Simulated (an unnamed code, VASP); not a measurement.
# SnSe2: VASP beside the unnamed code

One calculation is typed for both programs; each brings its own data sets. How far apart do they land? Of the first pair: The structure shown is the start of the unnamed-code relaxation below; VASP solves that cell, so the two are compared at the walk's first step.

Main program and level: unnamed code; plane waves, with VASP 6.6.1 beside it; r2SCAN with D3(BJ).

### 1. The starting structure

The structure is trigonal, space group P-3m1 (No. 164). The conventional cell has a = 3.835 Å, b = 3.835 Å, c = 6.140 Å, α = 90.00°, β = 90.00°, γ = 120.00°. Se has 3 Sn at 2.73 Å nearest. Nearest to Sn lie 6 Se at 2.73 Å. Farther neighbours and most contacts between anions are not listed.

### 2. The unnamed code: relaxation, r2SCAN with D3(BJ)

The unnamed code runs on its default PAW (the set named soft_2) files.

The two programs are compared at the cell with which this relaxation starts, whose forces are those of its first step.

The input, input.yaml:

```yaml
crystal:
  lattice:
    - [3.835, 0.0, 0.0]
    - [-1.9175, 3.3212074235, 0.0]
    - [0.0, 0.0, 6.14]
  atoms:
    - { symbol: Se, position: [0.3333333333, 0.6666666667, 0.0] }
    - { symbol: Sn, position: [0.0, 0.0, 0.2589576547] }
    - { symbol: Se, position: [0.6666666667, 0.3333333333, 0.5179153094] }
kpoints:
  mp_grid: { grid: [8, 8, 4] }
scf:
  occupations: { method: fixed }
  max_iter: 120
hamiltonian:
  xc: r2scan
  dispersion: d3bj
output: {}
relax:
  f_tol: 0.01
  max_steps: 40
  cell: { fix: [a, b, angles] }
```

On the command line:

```bash
> dft run input.yaml --threads 4 --pin off --max-ram 10240MiB --backend cpu --events-out ev --progress --plain --runs-dir out
```

Numbers of over 12 decimals in the logs are rounded to 6 here.

The program printed:

```text
Warning: the engine holds no damping parameters fitted to this dispersion correction and functional, so the run takes those fitted to r2scan beside the three-body term, which d3bj leaves out (hamiltonian.dispersion, under Limitations)
Engine: dft, x86_64-unknown-linux-gnu
Pseudopotentials: kind: paw
Pseudopotential: Se, paw, valence charge 16, recommended cutoff 500 eV (meta_gga), Se.paw
Pseudopotential: Sn, paw, valence charge 14, recommended cutoff 500 eV (meta_gga), Sn.paw
Functional definition: r2SCAN
  parameter k0 = 0.174
  parameter k1 = 0.065
  parameter a1 = 4.9479
  exchange = r2scan_x(k0 = k0, k1 = k1, a1 = a1)
  correlation = r2scan_c
Crystal: 3 atoms, lattice volume = 78.204 Å³
Basis set: ecut = 500 eV, 1961 PW (Γ), exchange–correlation on 120×120×180 points (64 copies of the dense FFT grid, shifted against one another)
Bands: 28, of which v1, the nominal top of the filled ones, is band 23 counted from 1 (22 counted from 0)
Symmetry: 12 space group operations
Space group: P-3m1 (ITA 164), of the structure as read, at distance tolerance 4.3e-5 Å
k-points: 35 of 256
Non-local potential: Se, projectors of the file, l = 0: 2, l = 1: 2, l = 2: 3, l = 3: 1
Non-local potential: Sn, projectors of the file, l = 0: 2, l = 1: 2, l = 2: 2, l = 3: 2
PAW form: soft (Blöchl's): semilocal exchange-correlation on the pseudo side does not see the compensation charge
PAW frozen core: Se, regenerated for the run's functional (the file was generated under x = pbe(κ = 0.804, μ = 0.219515), c = pbe(β = 0.066725))
PAW frozen core: Sn, regenerated for the run's functional (the file was generated under x = pbe(κ = 0.804, μ = 0.219515), c = pbe(β = 0.066725))
PAW one-centre angular grid: Se, 590 points (default); XC on 160 Gauss nodes
PAW one-centre angular grid: Sn, 590 points (default); XC on 249 of its mesh's 2787 points in the sphere
Initial density: superposition of atomic densities (neutral atoms: chi_scale 0, normalization atom), corrected by the library's trained network
Initial wavefunctions: pseudopotential atomic-orbital guess
Functional: x = r2scan, c = r2scan; τ floored in thin density (d = 2e-4 eV/Å³)
SCF iter   1: F=—  HF=-16996.637824 eV  |F-HF|=—  |Δ(HF+E_count)|=         —  Δρ=6.69e-3  dr2=5.64e-2  dr2_τ=6.54e-3  ethr=1.77e-3  ⟨swp⟩=5.0  Hψ=3574  notcnv=0  defer=104
preconditioner: auto → Resta (q_TF=auto, 2.497 Å⁻¹)  ε∞=2.6  [insulator: Δε(μ)=1.010 eV  Ē_g=16.814 eV  n_scr=22 (ndim 8)  ℏωp=21.4 eV  f_vac=0.061  ε∞_Penn≈2.6]
SCF iter   2: F=—  HF=-16996.649633 eV  |F-HF|=—  |Δ(HF+E_count)|=   1.18e-2  Δρ=3.04e-3  dr2=5.18e-3  dr2_τ=2.36e-4  ethr=1.23e-4  ⟨swp⟩=2.9  Hψ=2078  notcnv=0  defer=104
SCF iter   3: F=—  HF=-16996.650059 eV  |F-HF|=—  |Δ(HF+E_count)|=   4.27e-4  Δρ=1.20e-3  dr2=7.84e-4  dr2_τ=1.45e-5  ethr=1.13e-5  ⟨swp⟩=2.9  Hψ=1744  notcnv=0  defer=70
automatic band count: iteration 3 solves 27 bands in place of 28: the levels show a gap, and the empty bands left out lie too high to hold charge; the band table lists the bands solved (type scf.n_extra_bands for more)
SCF iter   4: F=—  HF=-16996.650153 eV  |F-HF|=—  |Δ(HF+E_count)|=   9.37e-5  Δρ=2.19e-4  dr2=2.24e-5  dr2_τ=9.65e-7  ethr=1.70e-6  ⟨swp⟩=2.0  Hψ=1283  notcnv=0  defer=70
SCF iter   5: F=—  HF=-16996.650164 eV  |F-HF|=—  |Δ(HF+E_count)|=   1.07e-5  Δρ=6.56e-5  dr2=2.24e-6  dr2_τ=5.82e-8  ethr=4.86e-8  ⟨swp⟩=2.0  Hψ=1691  notcnv=0
SCF iter   6: F=-16996.650165 eV  HF=-16996.650165 eV  |F-HF|=1.33e-8  |Δ(HF+E_count)|=   1.56e-6  Δρ=7.77e-6  dr2=5.29e-8  dr2_τ=6.76e-10  ethr=2.17e-10  ⟨swp⟩=3.5  Hψ=3948  notcnv=0
SCF 1 converged in 6 iterations: F = -16996.650165 eV  dr2 = 5.29e-8
  greatest PAW one-centre occupation: 1.000 electrons in one spin orbital (limit 2), on the Se atom at site 2 (counted from 0), in its partial waves of l = 2
relax step   1: F+E_penalty+E_count = -16996.65016538 eV  Δ(F+E_penalty+E_count) = +0.000e0 eV  max|allowed force component| = 2.263e-1 eV/Å  Δτ_max = 0.0000 Å  P = -0.761 GPa  Ω = 78.204 Å³  fix = [a, b, alpha, beta, gamma]  reactions: a -0.671, b -0.671 GPa  (6 SCF iters, dr2 threshold 1.00e-7 eV, accepted)
[...]
relax step   2: F+E_penalty+E_count = -16996.62321467 eV  Δ(F+E_penalty+E_count) = +2.695e-2 eV  max|allowed force component| = 5.994e-1 eV/Å  Δτ_max = 0.0938 Å  P = +1.844 GPa  Ω = 79.191 Å³  energy of the carried Pulay correction = -3.709e-5 eV  fix = [a, b, alpha, beta, gamma]  (6 SCF iters, dr2 threshold 3.00e-7 eV, rejected (line search))
[...]
relax step   3: F+E_penalty+E_count = -16996.65597525 eV  Δ(F+E_penalty+E_count) = -5.810e-3 eV  max|allowed force component| = 9.156e-3 eV/Å  Δτ_max = 0.0319 Å  P = -0.196 GPa  Ω = 78.828 Å³  energy of the carried Pulay correction = -2.350e-5 eV  fix = [a, b, alpha, beta, gamma]  reactions: a -0.321, b -0.321 GPa  (9 SCF iters, accepted)
[...]
relax step   4: F+E_penalty+E_count = -16996.65606497 eV  Δ(F+E_penalty+E_count) = -8.971e-5 eV  max|allowed force component| = 3.022e-3 eV/Å  Δτ_max = 0.0049 Å  P = -0.203 GPa  Ω = 79.042 Å³  energy of the carried Pulay correction = -3.153e-5 eV  fix = [a, b, alpha, beta, gamma]  reactions: a -0.328, b -0.328 GPa  (6 SCF iters, dr2 threshold 7.48e-9 eV, accepted)
[...]
relax step   5: F+E_penalty+E_count = -16996.65609893 eV  Δ(F+E_penalty+E_count) = -3.396e-5 eV  max|allowed force component| = 3.017e-3 eV/Å  Δτ_max = 0.0000 Å  P = -0.203 GPa  Ω = 79.042 Å³  fix = [a, b, alpha, beta, gamma]  reactions: a -0.328, b -0.328 GPa  stress off target by 4.77e-2 GPa on what of the cell is left free  SCF on the basis re-selected at this cell (its energy is not comparable with the rows above)  (4 SCF iters)
basis re-selected at this cell: Δ(F+E_penalty+E_count) = -3.396e-5 eV, ΔP = +0.001 GPa vs the last step (what re-selecting the basis moved, of the pressure what is left beyond the Pulay correction that the steps carried, after the strain that the cell walked since its last selection, with what the two solves' SCF thresholds leave and, on support functions, any second-order correction that the steps lacked; it is no measure of the basis error at this ecutwfc). The dense FFT grid was sized anew with the basis: this SCF ran on 30×30×48 points, the steps before it on 30×30×45, so part of this shift can come from that change (see relax.cell in the input reference). [rest of the remark cut]
SCF converged after 4 iterations
Free energy (F): -16996.656099 eV
Harris-Foulkes:  -16996.656099 eV  (|F-HF|=7.28e-12)
Internal energy: -16996.656099 eV  (E = F + TS)
E sigma→0 (E₀):  -16996.656099 eV
Fermi energy:    7.460411 eV
--- Per-component energies (eV) ---
  E_band       = -908.783254
  E_kinetic    = 424.615462
  E_local      = -6108.434873  (includes V_loc(G=0)·N_el)
  E_nonlocal   = -1221.997867
  E_hartree    = 3126.434697
  E_xc         = -569.628658
  E_vxc        = -313.787175  (∫ρ·V_xc dr)
  E_paw        = -8014.910615  (= ΣΔE_a)
  E_vpaw       = 41.262608  (= ΣTr[D̂ρ^β])
  E_aug_tail   = -0.000421  (compensation charges beyond the density's cutoff)
  E_vtau       = 16.689500  (kinetic-family band-sum trace: ∫τ·v_τ [+ j·A + Jᵃ·Aᵃ] dr)
  E_ewald      = -4629.443065
  E_disp       = -0.496539  (pairwise vdW)
  E_core_change = -2.794221  (= ΣΔE_core)
  E_smearing   = -0.000000  (= −TS)
  E_closure    = 0.000000  (closes the sum)
  Σ components = -16996.656099   (vs F -16996.656099, Δ=0.00e0)
--- Forces (eV/Å), atoms counted from 1 ---
  atom   1  Se     0.00000000     0.00000000    -0.00301685
  atom   2  Sn     0.00000000     0.00000000     0.00000000
  atom   3  Se    -0.00000000    -0.00000000     0.00301685
  max |Σ_I F_I| component: 1.05e-30 eV/Å
--- Stress (GPa, compression-positive) ---
       -0.327709       0.000000       0.000000
        0.000000      -0.327709       0.000000
        0.000000       0.000000       0.047734
  P = ⅓ Tr σ = -0.2026 GPa (-2.026 kbar)
--- Relaxed structure (4 steps of the walk, 3 accepted, 1 SCFs on fresh bases) ---
  F+E_penalty+E_count = -16996.65609893 eV   max|allowed force component| = 3.017e-3 eV/Å   (the final SCF, on the basis selected at the relaxed cell)
  cell:  # Å, volume = 79.0423 Å³
    - [3.835000, 0, 0]
    - [-1.917500, 3.321207, 0]
    - [0, 0, 6.205804]
  atoms:
    - { symbol: Se, position: [0.333333, 0.666667, 0.00599722] }
    - { symbol: Sn, position: [0, 0, 0.2589576547] }
    - { symbol: Se, position: [0.666667, 0.333333, 0.511918] }
```

Wall time 14 s (4 threads of AMD EPYC 7R43 (Zen 3), shared host); peak memory 0.68 GiB.

### 3. VASP: single point, r2SCAN with D3(BJ), start cell, pair 1

The same cell, functional and mesh now go to VASP, with its own data sets.

Lines of VASP's logs that name or quote its potential files are left out.

The input, INCAR:

```
SYSTEM = SnSe2
PREC = Accurate
ENCUT = 440
EDIFF = 1E-06
NELM = 120
ISMEAR = 0
SIGMA = 0.01
LREAL = .FALSE.
ALGO = Normal
METAGGA = R2SCAN
IVDW = 12
VDW_S6 = 1
VDW_S8 = 0.78981345
VDW_A1 = 0.49484001
VDW_A2 = 5.73083694
LASPH = .TRUE.
NBANDS = 19
LORBIT = 11
LWAVE = .FALSE.
LCHARG = .FALSE.
ISIF = 2
GGA_COMPAT = .FALSE.
EFERMI = MIDGAP
LMIXTAU = .TRUE.
KPAR = 2
```

The input, POSCAR:

```
SnSe2
1.0
    3.8350000000      0.0000000000      0.0000000000
   -1.9175000000      3.3212070000      0.0000000000
    0.0000000000      0.0000000000      6.1400000000
Se Sn
2 1
Direct
    0.3333333333      0.6666666667      0.0000000000
    0.6666666667      0.3333333333      0.5179153094
    0.0000000000      0.0000000000      0.2589576547
```

The input, KPOINTS:

```
Automatic mesh
0
Gamma
8 8 4
0 0 0
```

Potentials, in the order of the species: Se and Sn_d (PBE family, release 64).

On the command line:

```bash
> mpirun -np 2 vasp_std
```

The program printed:

```text
[banner, memory and clock lines left out]
running    2 mpi-ranks, on    1 nodes
 distrk:  each k-point on    1 cores,    2 groups
 distr:  one band on    1 cores,    1 groups

 POSCAR found type information on POSCAR SeSn
 POSCAR found :  2 types and       3 ions
|                                                                             |
|               ----> ADVICE to this user running VASP <----                  |
|                                                                             |
|     You enforced a specific xc type in the INCAR file but a different       |
|     [... a line on the potential file left out ...]
|     I HOPE YOU KNOW WHAT YOU ARE DOING!                                     |
|                                                                             |

 LDA part: xc-table for (None), standard interpolation
 POSCAR, INCAR and KPOINTS ok, starting setup
 FFT: planning ... GRIDC
 FFT: planning ... GRID_SOFT
 FFT: planning ... GRID
 WAVECAR not read
 entering main loop
       N       E                     dE             d eps       ncg     rms          rms(c)
DAV:   1     0.149196450705E+03    0.14920E+03   -0.11903E+04  1353   0.145E+03
DAV:   2    -0.376918941925E+02   -0.18689E+03   -0.18146E+03  1424   0.364E+02
DAV:   3    -0.584199849071E+02   -0.20728E+02   -0.20351E+02  1641   0.114E+02
DAV:   4    -0.590583717343E+02   -0.63839E+00   -0.63723E+00  1584   0.213E+01
DAV:   5    -0.590714486453E+02   -0.13077E-01   -0.13076E-01  1794   0.326E+00    0.571E+00
DAV:   6    -0.564195295833E+02    0.26519E+01   -0.15956E+00  1720   0.186E+01    0.386E+00
DAV:   7    -0.537521798290E+02    0.26673E+01   -0.73635E-01  1396   0.559E+00    0.140E+00
DAV:   8    -0.545388149864E+02   -0.78664E+00   -0.59808E-01  1357   0.561E+00    0.609E-01
DAV:   9    -0.545108362446E+02    0.27979E-01   -0.15196E-01  1387   0.287E+00    0.377E-01
DAV:  10    -0.545761220517E+02   -0.65286E-01   -0.22877E-02  1351   0.117E+00    0.255E-01
DAV:  11    -0.546083418336E+02   -0.32220E-01   -0.53911E-02  1348   0.184E+00    0.164E-01
DAV:  12    -0.546092070086E+02   -0.86518E-03   -0.46069E-03  1489   0.520E-01    0.116E-01
DAV:  13    -0.546102019935E+02   -0.99498E-03   -0.35159E-04  1419   0.177E-01    0.815E-02
DAV:  14    -0.546117571856E+02   -0.15552E-02   -0.15144E-03  1330   0.347E-01    0.250E-02
DAV:  15    -0.546118971311E+02   -0.13995E-03   -0.29889E-04  1393   0.154E-01    0.233E-02
DAV:  16    -0.546118540752E+02    0.43056E-04   -0.14243E-04  1390   0.103E-01    0.233E-02
DAV:  17    -0.546118785926E+02   -0.24517E-04   -0.79412E-06  1534   0.206E-02    0.178E-02
DAV:  18    -0.546118785422E+02    0.50391E-07   -0.13006E-07   799   0.281E-03
   1 F= -.55114036E+02 E0= -.55114036E+02  d E =0.000000E+00
```

[end of part 1 of 2]

[Lines on the potential files, build, host, timing and source positions are cut from VASP's logs without a mark.]

[Logs are printed without paths, hosts, clocks, repeated set-up lines and the standing remarks that a program may print on its own settings, such as how far it seeks lower states.]

[Hosts, paths, dates, database ids (printed as entryN), source tags and the programs' standing remarks are cut or masked in the printed files.]

[VASP runs that did not converge can be left out without a line of their own.]
